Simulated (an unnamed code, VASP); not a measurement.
## CoSi2 (CoSi2 strained to the junction's net): VASP beside the unnamed code

One calculation is typed for both programs; each brings its own data sets. How far apart do they land? The cell is generated by rule, not measured, and may not be a known phase. Of the first pair: The structure shown is the start of the unnamed-code relaxation below; VASP solves that cell, so the two are compared at the walk's first step.

Main program and level: unnamed code; plane waves, with VASP 6.6.1 beside it; PBE.

## Step 1: The starting structure

The structure is trigonal, space group R-3m (No. 166). The conventional cell has a = 3.843 Å, b = 3.843 Å, c = 9.193 Å, α = 90.00°, β = 90.00°, γ = 120.00°. Nearest to Si lie 4 Co at 2.30 to 2.35 Å. Nearest to Co lie 8 Si at 2.30 to 2.35 Å. Farther neighbours are not listed.

## Step 2: unnamed code: relaxation, PBE

The unnamed code runs on its default PAW (the set named soft_2) files.

The two programs are compared at the cell with which this relaxation starts, whose forces are those of its first step.

Input file input.yaml:

```yaml
crystal:
  lattice:
    - [3.843, 0.0, 0.0]
    - [-1.9215, 3.3281356267, 0.0]
    - [0.0, 0.0, 9.1930746015]
  atoms:
    - { symbol: Si, position: [0.0, 0.0, 0.0] }
    - { symbol: Co, position: [0.6666666667, 0.3333333333, 0.0833333333] }
    - { symbol: Si, position: [0.3333333333, 0.6666666667, 0.1666666667] }
    - { symbol: Si, position: [0.6666666667, 0.3333333333, 0.3333333333] }
    - { symbol: Co, position: [0.3333333333, 0.6666666667, 0.4166666667] }
    - { symbol: Si, position: [0.0, 0.0, 0.5] }
    - { symbol: Si, position: [0.3333333333, 0.6666666667, 0.6666666667] }
    - { symbol: Co, position: [0.0, 0.0, 0.75] }
    - { symbol: Si, position: [0.6666666667, 0.3333333333, 0.8333333333] }
kpoints:
  mp_grid: { grid: [12, 12, 3] }
scf:
  occupations: { method: fermi_dirac, width: 0.1 }
  max_iter: 150
hamiltonian:
  xc: pbe
relax:
  f_tol: 0.01
  max_steps: 40
  cell: { fix: [a, b, angles] }
```

Run with:

```console
> dft run input.yaml --threads 8 --pin off --max-ram 24576MiB --backend cpu --events-out ev --progress --plain --runs-dir out
```

Numbers of over 12 decimals in the logs are rounded to 6 here.

Output:

```text
Engine: dft, aarch64-unknown-linux-gnu
Pseudopotentials: kind: paw
Pseudopotential: Si, paw, valence charge 4, recommended cutoff 420 eV (normal), Si.paw
Pseudopotential: Co, paw, valence charge 17, recommended cutoff 420 eV (normal), Co.paw
Functional definition: PBE
  parameter kappa = 0.804
  parameter beta = 0.066725
  exchange = pbe_x(kappa = kappa, mu = beta*pi^2/3)
  correlation = pbe_c(beta = beta)
Crystal: 9 atoms, lattice volume = 117.580 Å³
Basis set: ecut = 420 eV, 2275 PW (Γ), exchange–correlation on 54×54×128 points (8 copies of the dense FFT grid, shifted against one another)
Bands: 47, of which v1, the nominal top of the filled ones, is band 38 counted from 1 (37 counted from 0)
Symmetry: 36 space group operations
Space group: R-3m (ITA 166), of the structure as read, at distance tolerance 4.9e-5 Å
k-points: 50 of 432
Non-local potential: Si, projectors of the file, l = 0: 2, l = 1: 2, l = 2: 2
Non-local potential: Co, projectors of the file, l = 0: 3, l = 1: 2, l = 2: 3, l = 3: 1
PAW form: soft (Blöchl's): semilocal exchange-correlation on the pseudo side does not see the compensation charge
PAW one-centre angular grid: Si, 110 points (default); XC on 64 Gauss nodes
PAW one-centre angular grid: Co, 590 points (default); XC on 64 Gauss nodes
Initial density: superposition of atomic densities (neutral atoms: chi_scale 0, normalization atom), corrected by the library's trained network
Initial wavefunctions: pseudopotential atomic-orbital guess
Functional: x = pbe(κ = 0.804, μ = 0.219515), c = pbe(β = 0.066725)
SCF iter   1: F=—  HF=-19197.540344 eV  |F-HF|=—  |Δ(HF+E_count)|=         —  Δρ=4.32e-3  dr2=2.34e-2  ethr=1.77e-3  ⟨swp⟩=7.4  Hψ=9951  notcnv=0  defer=9
preconditioner: auto → Kerker (q_TF=auto, 2.531 Å⁻¹)  [metal: Δε(μ)=0.016 eV  Ē_g=7.048 eV  σ=0.100 eV  W_gap=0.04  n_scr=36 (ndim 8)  ℏωp=24.5 eV  f_vac=0.003  D(μ)=2.94/eV (n_scr^D=24)]
SCF iter   2: F=—  HF=-19197.540472 eV  |F-HF|=—  |Δ(HF+E_count)|=   1.28e-4  Δρ=3.41e-3  dr2=1.57e-2  ethr=3.12e-5  ⟨swp⟩=1.9  Hψ=3481  notcnv=0  defer=11
SCF iter   3: F=—  HF=-19197.542104 eV  |F-HF|=—  |Δ(HF+E_count)|=   1.63e-3  Δρ=5.29e-3  dr2=2.15e-2  ethr=2.09e-5  ⟨swp⟩=2.0  Hψ=3293  notcnv=0  defer=15
SCF iter   4: F=—  HF=-19197.540645 eV  |F-HF|=—  |Δ(HF+E_count)|=   1.46e-3  Δρ=2.79e-3  dr2=6.17e-3  ethr=2.09e-5  ⟨swp⟩=1.0  Hψ=2300  notcnv=0  defer=14
SCF iter   5: F=—  HF=-19197.540238 eV  |F-HF|=—  |Δ(HF+E_count)|=   4.07e-4  Δρ=1.05e-3  dr2=9.01e-4  ethr=8.23e-6  ⟨swp⟩=1.0  Hψ=2300  notcnv=0  defer=11
SCF iter   6: F=—  HF=-19197.540179 eV  |F-HF|=—  |Δ(HF+E_count)|=   5.93e-5  Δρ=1.42e-4  dr2=1.89e-5  ethr=1.20e-6  ⟨swp⟩=2.0  Hψ=2702  notcnv=0  defer=11
SCF iter   7: F=—  HF=-19197.540145 eV  |F-HF|=—  |Δ(HF+E_count)|=   3.41e-5  Δρ=3.83e-5  dr2=1.36e-6  ethr=2.52e-8  ⟨swp⟩=2.2  Hψ=3414  notcnv=0  defer=11
SCF iter   8: F=—  HF=-19197.540145 eV  |F-HF|=—  |Δ(HF+E_count)|=   4.47e-8  Δρ=1.12e-5  dr2=1.01e-7  ethr=1.33e-10  ⟨swp⟩=3.5  Hψ=9749  notcnv=0
SCF iter   9: F=-19197.540145 eV  HF=-19197.540145 eV  |F-HF|=2.19e-8  |Δ(HF+E_count)|=   6.96e-9  Δρ=5.52e-6  dr2=2.52e-8  ethr=1.33e-10  ⟨swp⟩=3.4  Hψ=6365  notcnv=0
SCF 1 converged in 9 iterations: F = -19197.540145 eV  dr2 = 2.52e-8
  greatest PAW one-centre occupation: 1.000 electrons in one spin orbital (limit 2), on the Co atom at site 7 (counted from 0), in its partial waves of l = 0
relax step   1: F+E_penalty+E_count = -19197.54014467 eV  Δ(F+E_penalty+E_count) = +0.000e0 eV  max|allowed force component| = 2.404e-1 eV/Å  Δτ_max = 0.0000 Å  P = -2.929 GPa  Ω = 117.580 Å³  fix = [a, b, alpha, beta, gamma]  reactions: a -5.256, b -5.256 GPa  (9 SCF iters, dr2 threshold 1.00e-7 eV, accepted)
[...]
relax step   4: F+E_penalty+E_count = -19197.55521553 eV  Δ(F+E_penalty+E_count) = +1.234e-5 eV  max|allowed force component| = 1.238e-4 eV/Å  Δτ_max = 0.0004 Å  P = -3.034 GPa  Ω = 117.591 Å³  energy of the carried Pulay correction = -4.933e-6 eV  fix = [a, b, alpha, beta, gamma]  reactions: a -4.523, b -4.523 GPa  (6 SCF iters, dr2 threshold 5.24e-8 eV, accepted)
[...]
relax step   5: F+E_penalty+E_count = -19197.55522848 eV  Δ(F+E_penalty+E_count) = -1.295e-5 eV  max|allowed force component| = 1.699e-4 eV/Å  Δτ_max = 0.0002 Å  P = -3.003 GPa  Ω = 117.569 Å³  energy of the carried Pulay correction = +4.469e-6 eV  fix = [a, b, alpha, beta, gamma]  reactions: a -4.506, b -4.506 GPa  (6 SCF iters, dr2 threshold 7.97e-9 eV, accepted)
[...]
relax step   6: F+E_penalty+E_count = -19197.55522344 eV  Δ(F+E_penalty+E_count) = +5.037e-6 eV  max|allowed force component| = 1.699e-4 eV/Å  Δτ_max = 0.0000 Å  P = -3.003 GPa  Ω = 117.569 Å³  fix = [a, b, alpha, beta, gamma]  reactions: a -4.506, b -4.506 GPa  stress off target by 2.60e-3 GPa on what of the cell is left free  SCF on the basis re-selected at this cell (its energy is not comparable with the rows above)  (8 SCF iters)
basis re-selected at this cell: Δ(F+E_penalty+E_count) = +5.037e-6 eV, ΔP = -0.000 GPa vs the last step (what re-selecting the basis moved, of the pressure what is left beyond the Pulay correction that the steps carried, after the strain that the cell walked since its last selection, with what the two solves' SCF thresholds leave and, on support functions, any second-order correction that the steps lacked; it is no m [...]
SCF converged after 8 iterations
Free energy (F): -19197.555223 eV
Harris-Foulkes:  -19197.555223 eV  (|F-HF|=3.64e-12)
Internal energy: -19197.455423 eV  (E = F + TS)
E sigma→0 (E₀):  -19197.505323 eV
Entropy (-TS):   -0.099800 eV (-11.089 meV/atom)
Fermi energy:    12.554056 eV
--- Per-component energies (eV) ---
  E_band       = -872.455787
  E_kinetic    = 1637.576476
  E_local      = -12356.596709  (includes V_loc(G=0)·N_el)
  E_nonlocal   = 1503.173111
  E_hartree    = 5371.725716
  E_xc         = -820.427895
  E_vxc        = -913.266772  (∫ρ·V_xc dr)
  E_paw        = -7623.640966  (= ΣΔE_a)
  E_vpaw       = -1486.793628  (= ΣTr[D̂ρ^β])
  E_aug_tail   = 0.000309  (compensation charges beyond the density's cutoff)
  E_ewald      = -6909.265465
  E_smearing   = -0.099800  (= −TS)
  E_closure    = -0.000000  (closes the sum)
  Σ components = -19197.555223   (vs F -19197.555223, Δ=0.00e0)
--- Forces (eV/Å), atoms counted from 1 ---
  atom   1  Si     0.00000000    -0.00000000    -0.00016990
  atom   2  Co    -0.00000000     0.00000000    -0.00000000
  atom   3  Si    -0.00000000     0.00000000     0.00016990
  atom   4  Si     0.00000000    -0.00000000    -0.00016990
  atom   5  Co     0.00000000     0.00000000     0.00000000
  atom   6  Si    -0.00000000     0.00000000     0.00016990
  atom   7  Si     0.00000000    -0.00000000    -0.00016990
  atom   8  Co     0.00000000    -0.00000000     0.00000000
  atom   9  Si    -0.00000000     0.00000000     0.00016990
  max |Σ_I F_I| component: 1.23e-17 eV/Å
--- Stress (GPa, compression-positive) ---
       -4.506404      -0.000000      -0.000000
        0.000000      -4.506404      -0.000000
       -0.000000      -0.000000       0.002596
  P = ⅓ Tr σ = -3.0034 GPa (-30.034 kbar)
--- Relaxed structure (5 steps of the walk, 5 accepted, 1 SCFs on fresh bases) ---
  F+E_penalty+E_count = -19197.55522344 eV   max|allowed force component| = 1.699e-4 eV/Å   (the final SCF, on the basis selected at the relaxed cell)
  cell:  # Å, volume = 117.5693 Å³
    - [3.843000, 0, 0]
    - [-1.921500, 3.328136, 0]
    - [0, 0, 9.192261]
  atoms:
    - { symbol: Si, position: [7.039201395850231e-19, 0, 0.00229537] }
    - { symbol: Co, position: [0.666667, 0.333333, 0.083333] }
    - { symbol: Si, position: [0.333333, 0.666667, 0.164371] }
    - { symbol: Si, position: [0.666667, 0.333333, 0.335629] }
    - { symbol: Co, position: [0.333333, 0.666667, 0.416667] }
    - { symbol: Si, position: [-7.039201395850234e-19, 0, 0.497705] }
    - { symbol: Si, position: [0.333333, 0.666667, 0.668962] }
    - { symbol: Co, position: [0, 0, 0.75] }
    - { symbol: Si, position: [0.666667, 0.333333, 0.831038] }
```

The job ended after 12 s (8 threads of Arm Neoverse V2, shared host; peak memory 0.72 GiB).

## Step 3: VASP: single point, PBE, start cell, pair 1

The same cell, functional, mesh and smearing now go to VASP, with its own data sets.

Lines of VASP's logs that name or quote its potential files are left out.

Input file INCAR:

```
SYSTEM = CoSi2
PREC = Accurate
ENCUT = 520
EDIFF = 1E-06
NELM = 120
ISMEAR = -1
SIGMA = 0.1
LREAL = .FALSE.
ALGO = Normal
GGA = PE
NBANDS = 34
LASPH = .TRUE.
LORBIT = 11
LWAVE = .FALSE.
LCHARG = .FALSE.
ISIF = 2
GGA_COMPAT = .FALSE.
KPAR = 2
```

Input file POSCAR:

```
CoSi2
1.0
    3.8430000000      0.0000000000      0.0000000000
   -1.9215000000      3.3281360000      0.0000000000
    0.0000000000      0.0000000000      9.1930750000
Si Co
6 3
Direct
    0.0000000000      0.0000000000      0.0000000000
    0.3333332833      0.6666665665      0.1666666485
    0.6666667167      0.3333334335      0.3333332971
    0.0000000000      0.0000000000      0.4999999456
    0.3333332833      0.6666665665      0.6666665941
    0.6666667167      0.3333334335      0.8333333515
    0.6666667167      0.3333334335      0.0833333787
    0.3333332833      0.6666665665      0.4166666757
    0.0000000000      0.0000000000      0.7499999728
```

Input file KPOINTS:

```
Automatic mesh
0
Gamma
12 12 3
0 0 0
```

Potentials, in the order of the species: Si and Co (PBE family, release 64).

Run with:

```console
> mpirun -np 2 vasp_std
```

Output:

```text
[banner, memory and clock lines left out]
running    2 mpi-ranks, on    1 nodes
 distrk:  each k-point on    1 cores,    2 groups
 distr:  one band on    1 cores,    1 groups

 POSCAR found type information on POSCAR SiCo
 POSCAR found :  2 types and       9 ions
 LDA part: xc-table for (Slater+PW92), standard interpolation
 POSCAR, INCAR and KPOINTS ok, starting setup
 FFT: planning ... GRIDC
 FFT: planning ... GRID_SOFT
 FFT: planning ... GRID
 WAVECAR not read
 entering main loop
       N       E                     dE             d eps       ncg     rms          rms(c)
DAV:   1     0.320611624277E+03    0.32061E+03   -0.20877E+04  3400   0.150E+03
DAV:   2    -0.337356221131E+02   -0.35435E+03   -0.33922E+03  3400   0.340E+02
DAV:   3    -0.609934440004E+02   -0.27258E+02   -0.25949E+02  4138   0.107E+02
DAV:   4    -0.621265875647E+02   -0.11331E+01   -0.11231E+01  4296   0.209E+01
DAV:   5    -0.621682796460E+02   -0.41692E-01   -0.41638E-01  4618   0.383E+00    0.245E+01
DAV:   6    -0.737342562813E+02   -0.11566E+02   -0.13058E+02  4756   0.147E+02    0.322E+01
DAV:   7    -0.576231408738E+02    0.16111E+02   -0.60367E+01  4496   0.122E+02    0.745E+00
DAV:   8    -0.582149994748E+02   -0.59186E+00   -0.74728E+00  4132   0.140E+01    0.546E+00
DAV:   9    -0.578996049623E+02    0.31539E+00   -0.97504E-01  4730   0.130E+01    0.152E+00
DAV:  10    -0.579007281642E+02   -0.11232E-02   -0.55087E-02  3862   0.142E+00    0.930E-01
DAV:  11    -0.578973168983E+02    0.34113E-02   -0.21167E-02  4678   0.177E+00    0.415E-01
DAV:  12    -0.578967654474E+02    0.55145E-03   -0.12533E-03  5196   0.437E-01    0.188E-01
DAV:  13    -0.578968048627E+02   -0.39415E-04   -0.12608E-03  5216   0.350E-01    0.109E-01
DAV:  14    -0.578967122984E+02    0.92564E-04   -0.33817E-04  5278   0.237E-01    0.215E-02
DAV:  15    -0.578967148869E+02   -0.25885E-05   -0.20506E-05  3822   0.218E-02    0.857E-03
DAV:  16    -0.578967155638E+02   -0.67684E-06   -0.46033E-07  2184   0.641E-03
   1 F= -.57896716E+02 E0= -.57846724E+02  d E =-.999840E-01
```

Hardware: 2 MPI ranks of Intel Xeon 6975P-C (Granite Rapids), shared host.

[end of part 1 of 2]

[Lines on the potential files, build, host, timing and source positions are cut from VASP's logs without a mark.]

[Logs are printed without paths, hosts, clocks, repeated set-up lines and the standing remarks that a program may print on its own settings, such as how far it seeks lower states.]

[Hosts, paths, dates, database ids (printed as entryN), source tags and the programs' standing remarks are cut or masked in the printed files.]

[VASP runs that did not converge can be left out without a line of their own.]
